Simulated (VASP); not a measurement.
# Hf2CO2 in VASP: single point with PBEsol+D3(BJ)

Aim: the single point of Hf2CO2 with PBEsol+D3(BJ).

All numbers are computed with VASP 6.6.1; they aren't measurements. Logs are shortened: lines on timing, memory, paths and dates and some standing lists are left out, and cuts for length are marked.

**1. The cell of the first run**

The cell holds a slab with vacuum, 5 atoms: a = 3.203 Å, b = 3.203 Å, c = 25.980 Å, α = 90.00°, β = 90.00°, γ = 120.00°.

**2. Single point, PBEsol+D3(BJ)**

Contents of INCAR:

```
PREC = Accurate
ENCUT = 520
EDIFF = 1E-6
ISMEAR = 0
SIGMA = 0.04
LREAL = F
LASPH = T
NELM = 120
ALGO = Normal
ISIF = 2
LWAVE = F
LCHARG = F
LDIPOL = T
IDIPOL = 3
DIPOL = 0.5 0.5 0.617
GGA = PS
IVDW = 12
NBANDS = 26
GGA_COMPAT = F
NELMDL = -8
```

Contents of KPOINTS:

```
Automatic mesh
0
Gamma
  12 12 1
```

Contents of POSCAR:

```
Hf2CO2
1.0
    3.2029782152      0.0000000000      0.0000000000
   -1.6014891076      2.7738605021      0.0000000000
    0.0000000000      0.0000000000     25.9800000000
O Hf C
2 2 1
Direct
    0.3333333333      0.6666666667      0.5279481757
    0.0000000000      0.0000000000      0.7059454657
    0.0000000000      0.0000000000      0.5640872487
    0.3333333333      0.6666666667      0.6694583300
    0.6666666667      0.3333333333      0.6167643882
```

Potentials or basis: VASP PAW PBE potentials, release 64 (O, Hf_pv, C).

Run with:

```sh
cat potpaw_PBE.64/O/POTCAR potpaw_PBE.64/Hf_pv/POTCAR potpaw_PBE.64/C/POTCAR > POTCAR
mpirun -np 1 vasp_std > vasp.out
```

OUTCAR:

```text
PREC = Accurate
   ENCUT = 520
   EDIFF = 1E-6
   ISMEAR = 0
   LREAL = F
   LASPH = T
   NELM = 120
   ISIF = 2
   GGA = PS
   IVDW = 12
   NELMDL = -8
 IVDW          = 12

 ion  position               nearest neighbor table
   1  0.333  0.667  0.528-   3 2.07   3 2.07   3 2.07
   2  0.000  0.000  0.706-   4 2.08   4 2.08   4 2.08
   3  0.000  0.000  0.564-   1 2.07   1 2.07   1 2.07   5 2.30   5 2.30   5 2.30   4 3.30   4 3.30
                             4 3.30
   4  0.333  0.667  0.669-   2 2.08   2 2.08   2 2.08   5 2.30   5 2.30   5 2.30   3 3.30   3 3.30
                             3 3.30
   5  0.667  0.333  0.617-   3 2.30   3 2.30   3 2.30   4 2.30   4 2.30   4 2.30

  LATTYP: Found a hexagonal cell.
 ALAT       =     3.2029782152
 C/A-ratio  =     8.1112009681

  Lattice vectors:

 A1 = (   3.2029782152,   0.0000000000,   0.0000000000)
 A2 = (  -1.6014891076,   2.7738605021,   0.0000000000)
 A3 = (   0.0000000000,   0.0000000000,  25.9800000000)

Analysis of symmetry for initial positions (statically):
=====================================================================
 Subroutine PRICEL returns:
 Original cell was already a primitive cell.

 Routine SETGRP: Setting up the symmetry group for a
 hexagonal supercell.

 Subroutine GETGRP returns: Found  6 space group operations
 (whereof  6 operations were pure point group operations)
 out of a pool of 24 trial point group operations.

The static configuration has the point symmetry C_3v.

Analysis of symmetry for dynamics (positions and initial velocities):
=====================================================================
 Subroutine PRICEL returns:
 Original cell was already a primitive cell.

 Routine SETGRP: Setting up the symmetry group for a
 hexagonal supercell.

 Subroutine GETGRP returns: Found  6 space group operations
 (whereof  6 operations were pure point group operations)
 out of a pool of 24 trial point group operations.

The dynamic configuration has the point symmetry C_3v.

 Subroutine INISYM returns: Found  6 space group operations
 (whereof  6 operations are pure point group operations),
 and found     1 'primitive' translations

----------------------------------------------------------------------------------------

                                     Primitive cell

  volume of cell :     230.8223

  direct lattice vectors                    reciprocal lattice vectors
     3.202978215  0.000000000  0.000000000     0.312209429  0.180254198  0.000000000
    -1.601489108  2.773860502  0.000000000     0.000000000  0.360508396  0.000000000
     0.000000000  0.000000000 25.980000000     0.000000000  0.000000000  0.038491147

  length of vectors
     3.202978215  3.202978215 25.980000000     0.360508396  0.360508396  0.038491147

  position of ions in fractional coordinates (direct lattice)
     0.333333333  0.666666667  0.527948176
     0.000000000  0.000000000  0.705945466
     0.000000000  0.000000000  0.564087249
     0.333333333  0.666666667  0.669458330
     0.666666667  0.333333333  0.616764388

  ion indices of the primitive-cell ions
   primitive index   ion index
                 1           1
                 2           2
                 3           3
                 4           4
                 5           5

----------------------------------------------------------------------------------------

 KPOINTS: Automatic mesh

Automatic generation of k-mesh.
 Grid dimensions read from file:
 generate k-points for:   12   12    1

 Generating k-lattice:

  Cartesian coordinates                     Fractional coordinates (reciprocal lattice)
     0.026017452  0.015021183  0.000000000     0.083333333  0.000000000  0.000000000
     0.000000000  0.030042366  0.000000000     0.000000000  0.083333333  0.000000000
     0.000000000  0.000000000  0.038491147     0.000000000  0.000000000  1.000000000

  Length of vectors
     0.030042366  0.030042366  0.038491147

  Shift w.r.t. Gamma in fractional coordinates (k-lattice)
     0.000000000  0.000000000  0.000000000

 Subroutine IBZKPT returns following result:
 ===========================================

 Found     19 irreducible k-points:

 Following reciprocal coordinates:
            Coordinates               Weight
  0.000000  0.000000  0.000000      1.000000
  0.083333 -0.000000  0.000000      6.000000
  0.166667 -0.000000  0.000000      6.000000
  0.250000  0.000000  0.000000      6.000000
  0.333333 -0.000000  0.000000      6.000000
  0.416667  0.000000  0.000000      6.000000
[... 11 lines left out ...]
  0.333333  0.250000  0.000000     12.000000
  0.333333  0.333333  0.000000      2.000000
   k-points           NKPTS =     19   k-points in BZ     NKDIM =     19   number of bands    NBANDS=     26
   number of dos      NEDOS =    301   number of ions     NIONS =      5
   total plane-waves  NPLWV = 112896
   dimension x,y,z NGX =    24 NGY =   24 NGZ =  196
   dimension x,y,z NGXF=    48 NGYF=   48 NGZF=  392
   ions per type =               2   2   1
   NGX,Y,Z   is equivalent  to a cutoff of  12.46, 12.46, 12.54 a.u.
   NGXF,Y,Z  is equivalent  to a cutoff of  24.91, 24.91, 25.08 a.u.
 SYSTEM =  unknown system
   PREC   = accura    normal or accurate (medium, high low for compatibility)
   ISTART =      0    job   : 0-new  1-cont  2-samecut
   ICHARG =      2    charge: 1-file 2-atom 10-const
   ISPIN  =      1    spin polarized calculation?
   LNONCOLLINEAR =      F non collinear calculations
   LSORBIT =      F    spin-orbit coupling
   LASPH  =      T    aspherical Exc in radial PAW
   ENCUT  =  520.0 eV  38.22 Ry    6.18 a.u.   5.96  5.96 48.31*2*pi/ulx,y,z
   NELM   =    120;   NELMIN=  2; NELMDL= -8     # of ELM steps
   EDIFF  = 0.1E-05   stopping-criterion for ELM
   LREAL  =      F    real-space projection
   EDIFFG = 0.1E-04   stopping-criterion for IOM
   NSW    =      0    number of steps for IOM
   IBRION =     -1    ionic relax: 0-MD 1-quasi-New 2-CG
   NFREE  =      0    steps in history (QN), initial steepest desc. (CG)
   ISIF   =      2    stress and relaxation
   ISYM   =      2    0-nonsym 1-usesym 2-fastsym
   POTIM  = 0.5000    time-step for ionic-motion
   TEBEG  =    0.0;   TEEND  =   0.0 temperature during run
   PSTRESS=    0.0 pullay stress
   NELECT =      36.0000    total number of electrons
   NUPDOWN=      -1.0000    fix difference up-down
   EMIN   =  10.00;   EMAX   =-10.00  energy-range for DOS
   EFERMI =   0.00;   METHOD = LEGACY
   ISMEAR =     0;   SIGMA  =   0.04  broadening in eV -4-tet -1-fermi 0-gaus
   EFERMI_NEDOS =   21; number of points for ismear=-14 and -15
   IALGO  =     38    algorithm
   IMIX   =      4    mixing-type and parameters
     AMIX     =   0.40;   BMIX     =  1.00
     AMIX_MAG =   1.60;   BMIX_MAG =  1.00
  volume/ion in A,a.u.               =      46.16       311.53
  Fermi-wavevector in a.u.,A,eV,Ry     =   0.881217  1.665259 10.565525  0.776544
  Thomas-Fermi vector in A             =   2.001684
   LORBIT       =      0    0 simple, 1 ext, 2 COOP (PROOUT), +10 PAW based schemes
   GGA     = PS    functional components
   LHFCALC =     F    Hartree Fock is set to
   AEXX    =    0.0000 exact exchange contribution
   IVDW    =    12    specifies the selected vdW correction
   LEPSILON=     F    determine dielectric tensor
   LRPA    =     F    only Hartree local field effects (RPA)
 non-spin polarized calculation
 Gauss-broadening in eV      SIGMA  =   0.04
  energy-cutoff  :      520.00
  volume of cell :      230.82
 maximum number of plane-waves:      6300
 NGX is ok and might be reduce to    24
   NGX = 11   NGY = 11   NGZ = 97

 dipolmoment           0.000000      0.000000     -0.000001 electrons x Angstroem

 number of electron      36.0000003 magnetization

 dipolmoment           0.000000      0.000000      0.003637 electrons x Angstroem

 Free energy of the ion-electron system (eV)
  ---------------------------------------------------
  ext. energy  EPLUGINS =         0.00000000
  ---------------------------------------------------
  free energy    TOTEN  =       -52.94908330 eV

  energy without entropy =      -52.94908330  energy(sigma->0) =      -52.94908330

 E-fermi :  -2.5297     XC(G=0):  -3.4881

 val. band max:       -2.7412905860   @ k =   0.0000   0.0000   0.0000
 cond. band min:      -1.8710955813   @ k =   0.5000   0.0000   0.0000
 fundamental gap:      0.8701950048
 Fermi energy:        -2.5296805005

 k-point     1 :       0.0000    0.0000    0.0000
  band No.  band energies     occupation
      1     -33.3400      2.00000
      2     -33.0146      2.00000
      3     -32.7692      2.00000
      4     -32.7692      2.00000
      5     -32.7389      2.00000
      6     -32.7389      2.00000
[... 18 lines left out ...]
     25       1.8116      0.00000
     26       2.6368      0.00000

 k-point     2 :       0.0833   -0.0000    0.0000
  band No.  band energies     occupation
      1     -33.3237      2.00000
      2     -33.0224      2.00000
      3     -32.8160      2.00000
      4     -32.7970      2.00000
      5     -32.7827      2.00000
      6     -32.7478      2.00000
[... 18 lines left out ...]
     25       1.9150      0.00000
     26       2.7070      0.00000

 k-point     3 :       0.1667   -0.0000    0.0000
  band No.  band energies     occupation
      1     -33.2780      2.00000
      2     -33.0847      2.00000
      3     -32.9624      2.00000
      4     -32.8887      2.00000
      5     -32.8182      2.00000
      6     -32.7731      2.00000
[... 427 lines left out ...]
 k-point    18 :       0.3333    0.2500    0.0000
  band No.  band energies     occupation
      1     -33.4793      2.00000
      2     -33.4443      2.00000
      3     -33.1963      2.00000
      4     -33.1119      2.00000
      5     -33.0002      2.00000
      6     -32.9301      2.00000
[... 18 lines left out ...]
     25       4.5672      0.00000
     26       5.5164      0.00000

 k-point    19 :       0.3333    0.3333    0.0000
  band No.  band energies     occupation
      1     -33.4306      2.00000
      2     -33.4147      2.00000
      3     -33.2797      2.00000
      4     -33.1737      2.00000
      5     -32.9645      2.00000
      6     -32.9559      2.00000
[... 18 lines left out ...]
     25       5.0639      0.00000
     26       5.0656      0.00000

------------------------ aborting loop because EDIFF is reached ----------------------------------------

 vacuum level on the upper side and lower side of the slab       (xc-potential included)        -0.032        -0.102

 Edisp (eV)   -0.84656

 E8    (eV) :    -0.5986

  FORCE on cell =-STRESS in cart. coord.  units (eV):
  Direction    XX          YY          ZZ          XY          YZ          ZX
  --------------------------------------------------------------------------------------
  -------------------------------------------------------------------------------------
  Total       1.16677     1.16677    -0.32530     0.00000     0.00000     0.00000
  in kB       8.09875     8.09875    -2.25795     0.00000     0.00000     0.00000
  external pressure =        4.65 kB  Pullay stress =        0.00 kB

 VOLUME and BASIS-vectors are now :
 -----------------------------------------------------------------------------
  energy-cutoff  :      520.00
  volume of cell :      230.82
      direct lattice vectors                 reciprocal lattice vectors
     3.202978215  0.000000000  0.000000000     0.312209429  0.180254198  0.000000000
    -1.601489108  2.773860502  0.000000000     0.000000000  0.360508396  0.000000000
     0.000000000  0.000000000 25.980000000     0.000000000  0.000000000  0.038491147

 POSITION                                       TOTAL-FORCE (eV/Angst)
 -----------------------------------------------------------------------------------
     -0.00000      1.84924     13.71609        -0.000000      0.000000      0.039876
      0.00000      0.00000     18.34046         0.000000     -0.000000     -0.180543
      0.00000      0.00000     14.65499         0.000000     -0.000000     -0.027375
     -0.00000      1.84924     17.39253         0.000000     -0.000000      0.150938
      1.60149      0.92462     16.02354         0.000000     -0.000000      0.017105
 -----------------------------------------------------------------------------------
    total drift:                                0.000000     -0.000000     -0.000260

  FREE ENERGIE OF THE ION-ELECTRON SYSTEM (eV)
  ---------------------------------------------------
  free  energy   TOTEN  =       -53.7956440973 eV

  energy  without entropy=      -53.7956440973  energy(sigma->0) =      -53.79564410

 vacuum level on the upper side and lower side of the slab         2.678         2.604
```

It took 2.7 min on 1 thread of Intel Xeon (Emerald Rapids), shared host; peak memory 0.4 GiB.

Results:

* Free energy: -53.7956 eV
* Largest force: 0.181 eV/Å
* Band gap on the k mesh: 0.87 eV (least direct gap 1.98 eV)
* Dispersion energy per atom: -0.169 eV

Forces in eV/Å, atoms in the order of the input:
```
O    0.000  0.000  0.040
O    0.000  0.000 -0.181
Hf   0.000  0.000 -0.027
Hf   0.000  0.000  0.151
C    0.000  0.000  0.017
```

Caveat: the PAW data sets were made with another functional, which shifts forces and pressure a little; spin-orbit coupling is left out, which moves the levels of the heavy elements.
